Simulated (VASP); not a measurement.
Computed with PBE GGA with D4 dispersion, VASP's PBE PAW potentials (set 64) (plane waves; VASP).

A VASP calculation is set up with these files.

**KPOINTS**
```
Regular mesh
0
G
12 12 7
0 0 0
```

**POSCAR**
```
Gd
1
    1.8380710404    -3.1836322143     0.0000000000
    1.8380710404     3.1836322143     0.0000000000
    0.0000000000     0.0000000000     5.7640248022
Gd
2
Direct
  0.3333330000   0.6666670000   0.2500000000
  0.6666670000   0.3333330000   0.7500000000
```

### INCAR
```
NELM  =  100
ISIF  =  4   # ions and shape, fixed volume
ENCUT  =  520   # plane-wave cut-off (eV)
LREAL  =  .False.   # projection in real space or not
SIGMA  =  0.1
EDIFFG  =  -0.01   # ionic stop
ISMEAR  =  1
LMAXMIX  =  6   # l cut-off of mixed one-centre charges
LCHARG  =  .False.
PREC  =  Accurate
EDIFF  =  1E-7   # SCF stop (eV)
IVDW  =  13   # D4
IBRION  =  2   # conjugate gradients
GGA  =  PE   # PBE
SYSTEM  =  Gd
ALGO  =  Normal
NSW  =  30   # most ionic steps
LWAVE  =  .False.
LASPH  =  .True.
```

POTCAR, in this order: Gd_3 (PBE.64 set). Program: vasp_std.

Output

### OSZICAR
```
       N       E                     dE             d eps       ncg     rms          rms(c)
DAV:   1     0.392494081582E+02    0.39249E+02   -0.89280E+03  1976   0.122E+03
DAV:   2    -0.729158820509E+01   -0.46541E+02   -0.45490E+02  2176   0.234E+02
DAV:   3    -0.910868301979E+01   -0.18171E+01   -0.16784E+01  2699   0.274E+01
DAV:   4    -0.914485097379E+01   -0.36168E-01   -0.35828E-01  2443   0.396E+00
DAV:   5    -0.914589772199E+01   -0.10467E-02   -0.10465E-02  2963   0.511E-01    0.223E+01
DAV:   6    -0.914614948638E+01   -0.25176E-03   -0.21972E-02  2314   0.119E+00    0.133E+01
DAV:   7    -0.915419485101E+01   -0.80454E-02   -0.39551E-02  2156   0.160E+00    0.206E-01
DAV:   8    -0.915387223939E+01    0.32261E-03   -0.22002E-03  2351   0.349E-01    0.576E-02
DAV:   9    -0.915388304714E+01   -0.10808E-04   -0.21009E-04  2576   0.106E-01    0.349E-02
DAV:  10    -0.915387768468E+01    0.53625E-05   -0.34936E-05  2423   0.414E-02    0.470E-02
DAV:  11    -0.915387917839E+01   -0.14937E-05   -0.63347E-06  2301   0.177E-02    0.226E-03
DAV:  12    -0.915387935912E+01   -0.18073E-06   -0.41107E-07  2688   0.435E-03    0.383E-03
DAV:  13    -0.915387931100E+01    0.48120E-07   -0.16524E-08  1398   0.101E-03
   1 F= -.97170933E+01 E0= -.97168941E+01  d E =-.971709E+01
       N       E                     dE             d eps       ncg     rms          rms(c)
DAV:   1    -0.915392044678E+01   -0.41088E-04   -0.14418E-03  2036   0.275E-01    0.238E-02
DAV:   2    -0.915390183992E+01    0.18607E-04   -0.23155E-05  2341   0.390E-02    0.147E-02
DAV:   3    -0.915389374262E+01    0.80973E-05   -0.10738E-05  2581   0.247E-02    0.759E-03
DAV:   4    -0.915389375517E+01   -0.12544E-07   -0.15755E-06  2554   0.870E-03    0.390E-03
DAV:   5    -0.915389372284E+01    0.32330E-07   -0.33699E-08  1153   0.156E-03
   2 F= -.97171056E+01 E0= -.97168864E+01  d E =-.122756E-04
```

### OUTCAR
```
------------------------ aborting loop because EDIFF is reached ----------------------------------------
  Edisp (eV):   -0.56321
  FORCE on cell =-STRESS in cart. coord.  units (eV):
  Direction    XX          YY          ZZ          XY          YZ          ZX
  --------------------------------------------------------------------------------------
  Total      -0.93086    -0.93086    -0.91469     0.00000     0.00000     0.00000
  in kB     -22.10833   -22.10832   -21.72426     0.00000     0.00000     0.00000
  external pressure =      -21.98 kB  Pullay stress =        0.00 kB
  volume of cell :       67.46
      direct lattice vectors                 reciprocal lattice vectors
     1.837596491 -3.182810280  0.000000000     0.272094555 -0.157093875  0.000000000
     1.837596491  3.182810280  0.000000000     0.272094555  0.157093875 -0.000000000
     0.000000000  0.000000000  5.767002227    -0.000000000 -0.000000000  0.173400315
 POSITION                                       TOTAL-FORCE (eV/Angst)
 -----------------------------------------------------------------------------------
      1.83760      1.06094      1.44175         0.000000     -0.000000      0.000000
      1.83760     -1.06094      4.32525        -0.000000      0.000000      0.000000
 -----------------------------------------------------------------------------------
    total drift:                                0.000000      0.000117     -0.000011
  FREE ENERGIE OF THE ION-ELECTRON SYSTEM (eV)
  ---------------------------------------------------
  free  energy   TOTEN  =        -9.7171055744 eV

  energy  without entropy=       -9.7164481553  energy(sigma->0) =       -9.71688643

 reached required accuracy - stopping structural energy minimisation
```
(Selected blocks of OUTCAR.)

File CONTCAR:
```
Gd
   1.00000000000000
     1.8375964908020535   -3.1828102800820854    0.0000000000000000
     1.8375964908020535    3.1828102800820854    0.0000000000000000
     0.0000000000000000    0.0000000000000000    5.7670022269395407
  Gd
     2
Direct
     0.3333330000000032    0.6666669999999968    0.2500000000000000
     0.6666669999999968    0.3333330000000032    0.7500000000000000
```

**OUTCAR**
```
 val. band max:        3.1079340164   @ k =   0.2500   0.2500   0.4286

 cond. band min:       3.1249149213   @ k =   0.2500   0.0000   0.0000


 Fermi energy:         3.1106435857

 k-point     1 :       0.0000    0.0000    0.0000
  band No.  band energies     occupation
      1     -19.2071      2.00000
      2     -18.6155      2.00000
      3     -18.6155      2.00000
      4     -18.5031      2.00000
      5     -18.5031      2.00000
      6     -18.4577      2.00000
      7      -1.5779      2.00000
      8       1.0792      2.00000
      9       4.5262     -0.00000
     10       4.7704     -0.00000
     11       4.7704     -0.00000
     12       5.0986     -0.00000
     13       5.4379      0.00000

 k-point     2 :       0.0833    0.0000    0.0000
  band No.  band energies     occupation
      1     -19.1918      2.00000
      2     -18.6473      2.00000
      3     -18.6263      2.00000
      4     -18.5369      2.00000
      5     -18.5072      2.00000
      6     -18.4651      2.00000
      7      -1.4168      2.00000
      8       1.2337      2.00000
      9       4.2960     -0.00000
     10       4.3919     -0.00000
     11       4.9236     -0.00000
     12       5.2505      0.00000
     13       5.3924      0.00000

 k-point     3 :       0.1667    0.0000    0.0000
  band No.  band energies     occupation
      1     -19.1479      2.00000
      2     -18.7342      2.00000
      3     -18.6549      2.00000
      4     -18.6265      2.00000
      5     -18.5191      2.00000
      6     -18.4871      2.00000
      7      -0.9588      2.00000
      8       1.6405      2.00000
      9       3.7430     -0.00000
     10       3.8388     -0.00000
     11       4.8591     -0.00000
     12       5.3660      0.00000
     13       5.3816      0.00000

 k-point     4 :       0.2500    0.0000    0.0000
  band No.  band energies     occupation
      1     -19.0815      2.00000
      2     -18.8530      2.00000
      3     -18.7432      2.00000
...
```

The 4f electrons are frozen in the core of the lanthanide potential, and the run isn't spin-polarised, so the 4f levels and the ferromagnetism of real Gd are missing. Gd is a metal: the band maximum and minimum printed in OUTCAR are only the mesh's levels on either side of the Fermi energy, not the edges of a gap.

The crystal is elemental Gd in the hcp structure. This cell is one point of a volume scan, at 1.06 of the reference volume. Symmetry was kept, so distortions that lower it aren't found.
